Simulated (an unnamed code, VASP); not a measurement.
# Ti2SNO (Ti2NOS MXene monolayer) in two plane-wave programs

Aim: how closely do two programs agree when they are given the same cell, functional and k mesh? The cell is taken from a series of runs on this material, whose earlier steps may have relaxed, scaled, displaced or heated it; both programs get it as it stands.

Program: the unnamed code. Level of theory: plane waves, with VASP 6.6.1 beside it; PBE with D3(BJ). Results are calculated unless marked as measured.

## 1. Set-up

The cell holds 5 atoms: 1 S, 2 Ti, 1 N and 1 O. Its edges and angles: a = 3.053 Å, b = 3.053 Å, c = 22.932 Å, α = 90.0°, β = 90.0°, γ = 120.0°. Vacuum lies along c.

## 2. The unnamed code: single point, PBE with D3(BJ)

The unnamed code runs on its default PAW (the set named soft_2) files.

A single point takes one fixed geometry, so differences don't come from the geometry; what else differs is listed under the comparison.

Input file input.yaml:

```yaml
crystal:
  lattice:
    - [3.0527350856, 0.0, 0.0]
    - [-1.5263675428, 2.6437461351, 0.0]
    - [0.0, 0.0, 22.932293104]
  atoms:
    - { symbol: S, position: [0.3333333333, 0.6666666667, 0.392459662] }
    - { symbol: Ti, position: [0.6666666667, 0.3333333333, 0.4612819924] }
    - { symbol: "N", position: [0.0, 0.0, 0.5136442157] }
    - { symbol: Ti, position: [0.3333333333, 0.6666666667, 0.5676976684] }
    - { symbol: O, position: [0.6666666667, 0.3333333333, 0.607540338] }
kpoints:
  mp_grid: { grid: [18, 18, 1] }
  band_path:
    path: [[0, 0, 0], [0.5, 0, 0], [0.33333333, 0.33333333, 0], [0, 0, 0]]
    npoints: 16
hamiltonian:
  xc: pbe
  dispersion: d3bj
scf:
  occupations: { method: fermi_dirac, width: 0.02585 }
  convergence: { dr2_threshold: 1.0e-10 }
efield:
  axis: 3
  dipole_correction: true
  ramp_position: 0.97
  ramp_width: 0.06
  amplitude: 0
output:
  dos: { projected: true, e_range: [-6, 5] }
  write_potential: true
  write_density: true
  volumetric_format: npy
  elf: true
```

The run is started by

```
$ dft run input.yaml --threads 2 --pin off --max-ram 3072MiB --backend cpu --events-out ev --progress --plain --runs-dir out
```

Numbers of over 12 decimals in the logs are rounded to 6 here.

Log:

```text
Engine: dft, x86_64-unknown-linux-gnu
Pseudopotentials: kind: paw
Pseudopotential: S, paw, valence charge 6, recommended cutoff 420 eV (normal), S.paw
Pseudopotential: Ti, paw, valence charge 12, recommended cutoff 420 eV (normal), Ti.paw
Pseudopotential: N, paw, valence charge 5, recommended cutoff 420 eV (normal), N.paw
Pseudopotential: O, paw, valence charge 6, recommended cutoff 420 eV (normal), O.paw
Functional definition: PBE
  parameter kappa = 0.804
  parameter beta = 0.066725
  exchange = pbe_x(kappa = kappa, mu = beta*pi^2/3)
  correlation = pbe_c(beta = beta)
Crystal: 5 atoms, lattice volume = 185.079 Å³
Basis set: ecut = 420 eV, 3617 PW (Γ)
Bands: 26, of which v1, the nominal top of the filled ones, is band 21 counted from 1 (20 counted from 0)
Symmetry: 6 space group operations
Space group: P3m1 (ITA 156), of the structure as read, at distance tolerance 5.7e-5 Å
k-points: 37 of 324 (time reversal used)
Non-local potential: S, projectors of the file, l = 0: 2, l = 1: 2, l = 2: 2
Non-local potential: Ti, projectors of the file, l = 0: 3, l = 1: 2, l = 2: 3, l = 3: 1
Non-local potential: N, projectors of the file, l = 0: 2, l = 1: 2, l = 2: 1
Non-local potential: O, projectors of the file, l = 0: 2, l = 1: 2, l = 2: 1
PAW form: soft (Blöchl's): semilocal exchange-correlation on the pseudo side does not see the compensation charge
PAW one-centre angular grid: S, 110 points (default); XC on 64 Gauss nodes
PAW one-centre angular grid: Ti, 590 points (default); XC on 64 Gauss nodes
PAW one-centre angular grid: N, 110 points (default); XC on 64 Gauss nodes
PAW one-centre angular grid: O, 110 points (default); XC on 64 Gauss nodes
Initial density: superposition of atomic densities (neutral atoms: chi_scale 0, normalization atom), corrected by the library's trained network
Initial wavefunctions: pseudopotential atomic-orbital guess
Functional: x = pbe(κ = 0.804, μ = 0.219515), c = pbe(β = 0.066725)
SCF iter   1: F=—  HF=-6861.268408 eV  |F-HF|=—  |Δ(HF+E_count)|=         —  Δρ=5.63e-3  dr2=2.75e-1  ethr=1.77e-3  p=0.018 e·Å  D=1.77e-2 V/Å  ΔV_dip=-0.40 eV  dr2_dipole=5.20e-2  V_vac-E_F(+/−)=5.32/5.72 eV  ⟨swp⟩=7.5  Hψ=4950  notcnv=0
efield: sawtooth ramp at fractional position 0.9700 (set: `efield.ramp_position`, or a place that a band, a saddle search or an elastic batch's reference lends), width 0.0600; the density the first Hamiltonian is built on has a dipole p = 0.018 e·Å; the dipole correction subtracts the counter field D = 1.77e-2 V/Å, which shifts the + side's vacuum level by -0.40 eV against the − side's; the planar-averaged density in the ramp window peaks in size at 1.4e-5 e/Å³
preconditioner: auto → LDOS  [metal: Δε(μ)=0.049 eV  Ē_g=8.345 eV  σ=0.026 eV  W_gap=0.37  n_scr=14 (ndim 8)  ℏωp=13.6 eV  f_vac=0.652  D(μ)=1.80/eV (n_scr^D=8)  β→1.0]
SCF iter   2: F=—  HF=-6861.256295 eV  |F-HF|=—  |Δ(HF+E_count)|=   1.21e-2  Δρ=5.41e-3  dr2=7.54e-2  ethr=6.72e-4  p=-0.006 e·Å  D=-5.93e-3 V/Å  ΔV_dip=0.14 eV  dr2_dipole=1.32e-3  V_vac-E_F(+/−)=5.77/5.63 eV  ⟨swp⟩=2.7  Hψ=1754  notcnv=0  defer=28
SCF iter   3: F=—  HF=-6861.244958 eV  |F-HF|=—  |Δ(HF+E_count)|=   1.13e-2  Δρ=1.46e-3  dr2=5.16e-3  ethr=1.84e-4  p=-0.002 e·Å  D=-1.70e-3 V/Å  ΔV_dip=0.04 eV  dr2_dipole=1.61e-5  V_vac-E_F(+/−)=5.65/5.61 eV  ⟨swp⟩=2.6  Hψ=1562  notcnv=0  defer=28
SCF iter   4: F=—  HF=-6861.244063 eV  |F-HF|=—  |Δ(HF+E_count)|=   8.96e-4  Δρ=1.81e-4  dr2=4.30e-5  ethr=1.26e-5  p=-0.002 e·Å  D=-1.73e-3 V/Å  ΔV_dip=0.04 eV  dr2_dipole=1.68e-7  V_vac-E_F(+/−)=5.65/5.61 eV  ⟨swp⟩=3.0  Hψ=1785  notcnv=0  defer=28
SCF iter   5: F=—  HF=-6861.244123 eV  |F-HF|=—  |Δ(HF+E_count)|=   6.06e-5  Δρ=6.24e-5  dr2=5.42e-6  ethr=1.05e-7  p=-0.002 e·Å  D=-1.82e-3 V/Å  ΔV_dip=0.04 eV  dr2_dipole=2.03e-8  V_vac-E_F(+/−)=5.65/5.61 eV  ⟨swp⟩=3.0  Hψ=1814  notcnv=0  defer=28
SCF iter   6: F=—  HF=-6861.244134 eV  |F-HF|=—  |Δ(HF+E_count)|=   1.11e-5  Δρ=1.55e-5  dr2=7.41e-7  ethr=1.32e-8  p=-0.002 e·Å  D=-1.84e-3 V/Å  ΔV_dip=0.04 eV  dr2_dipole=3.42e-8  V_vac-E_F(+/−)=5.65/5.61 eV  ⟨swp⟩=2.4  Hψ=1731  notcnv=0  defer=28
SCF iter   7: F=—  HF=-6861.244166 eV  |F-HF|=—  |Δ(HF+E_count)|=   3.19e-5  Δρ=7.18e-6  dr2=1.08e-7  ethr=1.81e-9  p=-0.002 e·Å  D=-1.83e-3 V/Å  ΔV_dip=0.04 eV  dr2_dipole=3.36e-9  V_vac-E_F(+/−)=5.65/5.61 eV  ⟨swp⟩=2.7  Hψ=1516  notcnv=0  defer=28
SCF iter   8: F=—  HF=-6861.244166 eV  |F-HF|=—  |Δ(HF+E_count)|=   4.86e-9  Δρ=1.67e-6  dr2=5.88e-9  ethr=2.63e-10  p=-0.002 e·Å  D=-1.84e-3 V/Å  ΔV_dip=0.04 eV  dr2_dipole=6.48e-12  V_vac-E_F(+/−)=5.65/5.61 eV  ⟨swp⟩=2.0  Hψ=1315  notcnv=0  defer=28
SCF iter   9: F=—  HF=-6861.244166 eV  |F-HF|=—  |Δ(HF+E_count)|=   1.14e-8  Δρ=4.77e-7  dr2=6.58e-10  ethr=1.43e-11  p=-0.002 e·Å  D=-1.84e-3 V/Å  ΔV_dip=0.04 eV  dr2_dipole=1.89e-12  V_vac-E_F(+/−)=5.65/5.61 eV  ⟨swp⟩=3.1  Hψ=1925  notcnv=0  defer=28
SCF iter  10: F=—  HF=-6861.244166 eV  |F-HF|=—  |Δ(HF+E_count)|=  5.09e-11  Δρ=2.16e-7  dr2=1.06e-10  ethr=1.00e-12  p=-0.002 e·Å  D=-1.84e-3 V/Å  ΔV_dip=0.04 eV  dr2_dipole=2.65e-13  V_vac-E_F(+/−)=5.65/5.61 eV  ⟨swp⟩=8.5  Hψ=2880  notcnv=0
SCF iter  11: F=-6861.244166 eV  HF=-6861.244166 eV  |F-HF|=4.37e-11  |Δ(HF+E_count)|=  1.27e-11  Δρ=6.07e-8  dr2=9.95e-12  ethr=1.00e-12  p=-0.002 e·Å  D=-1.84e-3 V/Å  ΔV_dip=0.04 eV  dr2_dipole=1.50e-14  V_vac-E_F(+/−)=5.65/5.61 eV  ⟨swp⟩=2.0  Hψ=1569  notcnv=0
SCF 1 converged in 11 iterations: F = -6861.244166 eV  dr2 = 9.95e-12
  greatest PAW one-centre occupation: 0.999 electrons in one spin orbital (limit 2), on the Ti atom at site 3 (counted from 0), in its partial waves of l = 0
NSCF: frozen V_eff on 49 k-points
efield: sawtooth ramp at fractional position 0.9700 (kept from the solve that this one continues, or follows in the run), width 0.0600; the density the first Hamiltonian is built on has a dipole p = -0.002 e·Å; the dipole correction subtracts the counter field D = -1.84e-3 V/Å, which shifts the + side's vacuum level by +0.04 eV against the − side's; the planar-averaged density in the ramp window peaks in size at 3.1e-6 e/Å³
WARN: The output density's exchange-correlation potential varies sharply where the density is thin. Do not read a vacuum level from v_tot or v_xc, or from such a field of the output density. On a cell that repeats whose density bears no net charge and no dipole along the vacuum's axis use v_es (v_loc + v_h of the components); under efield.dipole_correction with no amplitude use v_es + v_field, which holds any externa [...]
SCF converged after 11 iterations
Free energy (F): -6861.244166 eV
Harris-Foulkes:  -6861.244166 eV  (|F-HF|=4.37e-11)
Internal energy: -6861.240389 eV  (E = F + TS)
E sigma→0 (E₀):  -6861.242278 eV
Entropy (-TS):   -0.003777 eV (-0.755 meV/atom)
Fermi energy:    0.169413 eV
Dipole field:    D = -0.001837 V/Å  (p = -0.001879 e·Å, saw-weighted, corrected)
Work function:   Φ+ = 5.6542 eV   Φ− = 5.6121 eV
Levels:          The Fermi level and band energies are counted from a zero that moves with the ramp; work functions are not
--- Per-component energies (eV) ---
  E_band       = -800.123419
  E_kinetic    = 961.855623
  E_local      = -42063.884488  (includes V_loc(G=0)·N_el)
  E_nonlocal   = 132.727609
  E_hartree    = 20536.732631
  E_xc         = -429.670142
  E_vxc        = -506.958386  (∫ρ·V_xc dr)
  E_paw        = -2978.175811  (= ΣΔE_a)
  E_vpaw       = -397.349043  (= ΣTr[D̂ρ^β])
  E_aug_tail   = 0.002776  (compensation charges beyond the density's cutoff)
  E_efield     = 0.000002  (sawtooth field / dipole correction)
  E_vefield    = 0.017528  (∫n·V_field dr)
  E_ewald      = 16980.674237
  E_disp       = -1.502827  (pairwise vdW)
  E_smearing   = -0.003777  (= −TS)
  E_closure    = 0.000000  (closes the sum)
  Σ components = -6861.244166   (vs F -6861.244166, Δ=0.00e0)
--- Band table (eV; the first three rows and the last of 37) ---
  k-point 0: bands = [... 17 lower, -2.1970, 0.1154, 0.1154, 0.2814, 0.2814, 0.6860, 1.4964, 1.4964, ... 1 higher]
  k-point 1: bands = [... 17 lower, -2.1298, -0.2933, -0.1490, 0.3862, 0.5587, 0.8405, 1.4921, 1.5181, ... 1 higher]
  k-point 2: bands = [... 17 lower, -2.1575, -0.8238, -0.4220, 0.2623, 0.8268, 1.1042, 1.5267, 1.6344, ... 1 higher]
  k-point 36: bands = [... 17 lower, -3.7741, -3.3638, -2.5758, 0.9682, 1.0027, 1.7685, 2.1034, 2.3894, ... 1 higher]
```

Elapsed: 31 s, on 2 threads of Intel Xeon at 2.50GHz (Skylake/Cascade Lake), shared host; peak memory 0.54 GiB.

Reading the cycles: dr2 is the Hartree energy of the density residual (eV), the measure of convergence; HF is the Harris–Foulkes estimate of the energy, which meets the free energy F at convergence.

## 3. VASP: single point, PBE with D3(BJ)

The same cell, functional, mesh and smearing now go to VASP, with its own data sets.

Lines of VASP's logs that name or quote its potential files are left out.

Input file INCAR:

```
SYSTEM = Ti2SNO
PREC = Accurate
ENCUT = 520
EDIFF = 1E-06
NELM = 120
ISMEAR = -1
SIGMA = 0.02585
LREAL = .FALSE.
ALGO = Normal
GGA = PE
IVDW = 12
NBANDS = 26
LASPH = .TRUE.
LORBIT = 11
LWAVE = .FALSE.
LCHARG = .FALSE.
ISIF = 2
LDIPOL = .TRUE.
IDIPOL = 3
DIPOL = 0.5 0.5 0.509
LVHAR = .TRUE.
GGA_COMPAT = .FALSE.
NELMDL = -8
KPAR = 2
```

Input file POSCAR:

```
Ti2SNO
1.0
    3.0527350856      0.0000000000      0.0000000000
   -1.5263675428      2.6437461351      0.0000000000
    0.0000000000      0.0000000000     22.9322931040
S Ti N O
1 2 1 1
Direct
    0.3333333333      0.6666666667      0.3924596620
    0.6666666666      0.3333333334      0.4612819924
    0.3333333333      0.6666666667      0.5676976684
    1.0000000000      0.0000000000      0.5136442157
    0.6666666666      0.3333333334      0.6075403380
```

Input file KPOINTS:

```
Automatic mesh
0
Gamma
18 18 1
0 0 0
```

The projector-augmented-wave data sets are S, Ti_sv, N and O (PBE family, release 64).

The run is started by

```
$ mpirun -np 2 vasp_std
```

Log:

```text
[banner, memory and clock lines left out]
running    2 mpi-ranks, on    1 nodes
 distrk:  each k-point on    1 cores,    2 groups
 distr:  one band on    1 cores,    1 groups

 POSCAR found type information on POSCAR S TiN O
 POSCAR found :  4 types and       5 ions
 LDA part: xc-table for (Slater+PW92), standard interpolation
 POSCAR, INCAR and KPOINTS ok, starting setup
 FFT: planning ... GRIDC
 FFT: planning ... GRID_SOFT
 FFT: planning ... GRID
 WAVECAR not read
 entering main loop
       N       E                     dE             d eps       ncg     rms          rms(c)
DAV:   1     0.483154043325E+03    0.48315E+03   -0.20926E+04  2212   0.144E+03
DAV:   2     0.250256829174E+02   -0.45813E+03   -0.44939E+03  2260   0.430E+02
DAV:   3    -0.467693498751E+02   -0.71795E+02   -0.71039E+02  3060   0.160E+02
DAV:   4    -0.528095325822E+02   -0.60402E+01   -0.60334E+01  3086   0.412E+01
DAV:   5    -0.532713451161E+02   -0.46181E+00   -0.46177E+00  2848   0.911E+00
DAV:   6    -0.532849751342E+02   -0.13630E-01   -0.13630E-01  3016   0.196E+00
DAV:   7    -0.532855139042E+02   -0.53877E-03   -0.53877E-03  2856   0.283E-01
DAV:   8    -0.532855215797E+02   -0.76756E-05   -0.76756E-05  3016   0.459E-02    0.261E+01
DAV:   9    -0.440397885493E+02    0.92457E+01   -0.93704E+01  2434   0.812E+01    0.131E+01
DAV:  10    -0.443584587520E+02   -0.31867E+00   -0.74984E+01  2844   0.497E+01    0.909E+00
DAV:  11    -0.426604840690E+02    0.16980E+01   -0.79701E+00  2970   0.244E+01    0.561E+00
DAV:  12    -0.428052258749E+02   -0.14474E+00   -0.79711E+00  2780   0.171E+01    0.421E+00
DAV:  13    -0.425182731873E+02    0.28695E+00   -0.19126E+00  2530   0.729E+00    0.169E+00
DAV:  14    -0.425031369957E+02    0.15136E-01   -0.19389E-01  2724   0.291E+00    0.811E-01
[...]
DAV:  25    -0.425014524829E+02   -0.65726E-04   -0.63705E-06  1868   0.165E-02    0.267E-03
DAV:  26    -0.425014759781E+02   -0.23495E-04   -0.71535E-07  1338   0.560E-03    0.162E-03
DAV:  27    -0.425014914847E+02   -0.15507E-04   -0.76471E-07  1390   0.372E-03    0.684E-04
DAV:  28    -0.425014959820E+02   -0.44973E-05   -0.35924E-07  1122   0.286E-03    0.661E-04
DAV:  29    -0.425014987484E+02   -0.27664E-05   -0.18856E-07  1168   0.273E-03    0.588E-04
DAV:  30    -0.425014998962E+02   -0.11478E-05   -0.89420E-08  1000   0.212E-03    0.447E-04
DAV:  31    -0.425015014074E+02   -0.15112E-05   -0.14088E-07  1092   0.179E-03    0.444E-04
DAV:  32    -0.425015021125E+02   -0.70511E-06   -0.38760E-08   988   0.115E-03
   1 F= -.44004186E+02 E0= -.44002277E+02  d E =-.381825E-02
```

OUTCAR, selected parts (step 3):

```text
ion  position               nearest neighbor table
   1  0.333  0.667  0.392-   2 2.37   2 2.37   2 2.37
   2  0.667  0.333  0.461-   4 2.13   4 2.13   4 2.13   1 2.37   1 2.37   1 2.37
   3  0.333  0.667  0.568-   5 1.99   5 1.99   5 1.99   4 2.15   4 2.15   4 2.15
   4  0.000  0.000  0.514-   2 2.13   2 2.13   2 2.13   3 2.15   3 2.15   3 2.15
   5  0.667  0.333  0.608-   3 1.99   3 1.99   3 1.99

  LATTYP: Found a hexagonal cell.
 ALAT       =     3.0527350856
 C/A-ratio  =     7.5120481997

 Subroutine GETGRP returns: Found  6 space group operations
 (whereof  6 operations were pure point group operations)

The static configuration has the point symmetry C_3v.

 Found     37 irreducible k-points:

   k-points           NKPTS =     37   k-points in BZ     NKDIM =     37   number of bands    NBANDS=     26

   dimension x,y,z NGX =    24 NGY =   24 NGZ =  180
   dimension x,y,z NGXF=    48 NGYF=   48 NGZF=  360

   ENCUT  =  520.0 eV  38.22 Ry    6.18 a.u.   5.68  5.68 42.64*2*pi/ulx,y,z

   NELECT =      41.0000    total number of electrons

 k-points in reciprocal lattice and weights: Automatic mesh
   0.00000000  0.00000000  0.00000000       0.003
   0.05555556  0.00000000  0.00000000       0.019
   0.11111111  0.00000000  0.00000000       0.019
   0.16666667 -0.00000000  0.00000000       0.019
   0.22222222 -0.00000000  0.00000000       0.019
   0.27777778  0.00000000  0.00000000       0.019
   0.33333333 -0.00000000  0.00000000       0.019
   0.38888889 -0.00000000  0.00000000       0.019
   0.44444444 -0.00000000  0.00000000       0.019
[...]
0.33333333  0.27777778  0.00000000       0.037
   0.33333333  0.33333333  0.00000000       0.006

 dipolmoment           0.000000      0.000000      0.004049 electrons x Angstroem

 average (electrostatic) potential at core
       1 -92.3991       2 -82.3711       3 -83.5002       4 -70.5363       5 -77.1915

 E-fermi :  -1.1520

 k-point     1 :       0.0000    0.0000    0.0000
  band No.  band energies     occupation
    ...
     16      -4.4462      2.00000
     17      -4.4462      2.00000
     18      -3.5146      2.00000
     19      -1.2027      1.75350
     20      -1.2027      1.75349
     21      -1.0424      0.02849
     22      -1.0424      0.02849
     23      -0.6366      0.00000
     24       0.1718      0.00000
     25       0.1718      0.00000
    ...

 k-point     2 :       0.0556    0.0000    0.0000
  band No.  band energies     occupation
    ...
     16      -4.6355      2.00000
     17      -4.4719      2.00000
     18      -3.4462      2.00000
     19      -1.6133      2.00000
     20      -1.4685      1.99999
     21      -0.9369      0.00049
     22      -0.7638      0.00000
     23      -0.4817      0.00000
     24       0.1678      0.00000
     25       0.1935      0.00000
    ...

 k-point     3 :       0.1111    0.0000    0.0000
  band No.  band energies     occupation
    ...
     16      -4.9486      2.00000
     17      -4.5480      2.00000
     18      -3.4714      2.00000
     19      -2.1462      2.00000
     20      -1.7413      2.00000
     21      -1.0603      0.05597
     22      -0.4964      0.00000
     23      -0.2189      0.00000
     24       0.2027      0.00000
     25       0.3095      0.00000
    ...

 Edisp (eV)   -1.50268

  Total       0.10330     0.10330     0.06810     0.00000     0.00000     0.00000
  in kB       0.89427     0.89427     0.58955     0.00000     0.00000     0.00000
  external pressure =        0.79 kB  Pullay stress =        0.00 kB

  energy-cutoff  :      520.00
  volume of cell :      185.08
      direct lattice vectors                 reciprocal lattice vectors
     3.052735086  0.000000000  0.000000000     0.327575100  0.189125572  0.000000000
    -1.526367543  2.643746135  0.000000000     0.000000000  0.378251144  0.000000000
     0.000000000  0.000000000 22.932293104     0.000000000  0.000000000  0.043606629

 POSITION                                       TOTAL-FORCE (eV/Angst)
 -----------------------------------------------------------------------------------
     -0.00000      1.76250      9.00000        -0.000000     -0.000000     -0.000055
      1.52637      0.88125     10.57825         0.000000      0.000000     -0.026489
     -0.00000      1.76250     13.01861         0.000000      0.000000     -0.060626
      0.00000      0.00000     11.77904        -0.000000     -0.000000      0.007562
      1.52637      0.88125     13.93229        -0.000000      0.000000      0.079607
 -----------------------------------------------------------------------------------
    total drift:                                0.000001     -0.000001      0.000798

  FREE ENERGIE OF THE ION-ELECTRON SYSTEM (eV)
  ---------------------------------------------------
  free  energy   TOTEN  =       -44.0041862252 eV

  energy  without entropy=      -44.0003679722  energy(sigma->0) =      -44.00227710

 vacuum level on the upper side and lower side of the slab         4.531         4.441

 total charge
# of ion       s       p       d       tot
------------------------------------------
    1        1.370   2.370   0.000   3.740
    2        2.195   6.228   1.973  10.396
    3        2.194   6.239   1.832  10.265
    4        1.251   2.482   0.000   3.733
    5        1.574   3.451   0.000   5.025
--------------------------------------------------
tot          8.584  20.771   3.805  33.159

[... 3 further parts left out ...]
```

This run has no spin polarisation, so a moment on Ti, if there is one, isn't seen. Its electron count is odd, so without a moment it is a metal by construction.

## 4. Differences

Known differences besides the potentials themselves: the cutoff is 420 eV in the unnamed code and 520 eV in VASP. Total energies have different zeros and are not compared.

The two programs side by side:

```tsv
quantity	unnamed code	VASP	difference
work function, lower of the two faces (eV)	5.61	5.59	+0.02
work function, higher of the two faces (eV)	5.65	5.68	-0.03
```

Where the cell holds vacuum, a pressure given here is an average over it and none of the material.

## 5. Summary of results

```json
{"difference in work function, higher of the two faces (single point, PBE with D3(BJ))": "-0.029 eV"}
```

The difference in work function, higher of the two faces is -0.029 eV (single point, PBE with D3(BJ)). Such differences can come from data sets, numerical settings and the points named under the comparisons, not from the functional's error against experiment.

[Lines on the potential files, build, host, timing and source positions are cut from VASP's logs without a mark.]

[Logs are printed without paths, hosts, clocks, repeated set-up lines and the standing remarks that a program may print on its own settings, such as how far it seeks lower states.]

[Hosts, paths, dates, database ids (printed as entryN), source tags and the programs' standing remarks are cut or masked in the printed files.]

[VASP runs that did not converge can be left out without a line of their own.]
